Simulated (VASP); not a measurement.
OSZICAR of a VASP run on BN:

**OSZICAR**
```
       N       E                     dE             d eps       ncg     rms          rms(c)
DAV:   1    -0.703335219725E+02   -0.70334E+02   -0.12671E-03   878   0.532E-01    0.809E-03
DAV:   2    -0.703335209346E+02    0.10379E-05   -0.22515E-05   953   0.379E-02    0.389E-03
DAV:   3    -0.703335202191E+02    0.71557E-06   -0.80799E-07   667   0.111E-02    0.311E-03
DAV:   4    -0.703335196134E+02    0.60562E-06   -0.10419E-06   666   0.150E-02
   1 F= -.71318128E+02 E0= -.71318128E+02  d E =-.331529E-13
```

Question: Which electronic solver shows in the log?

Answer: It is blocked Davidson (ALGO = Normal, or the opening steps of other solvers). The INCAR had ALGO = Normal.

Question: Can the final energy be trusted as converged?

Answer: The run converged. It stopped with EDIFF = 1E-6, NELM = 100 (PBE GGA with D3 dispersion (Becke-Johnson damping), plane waves, VASP's PBE PAW potentials (set 64)).

The cell is a slab of four BN layers (8 atoms) with vacuum, built from hexagonal BN.
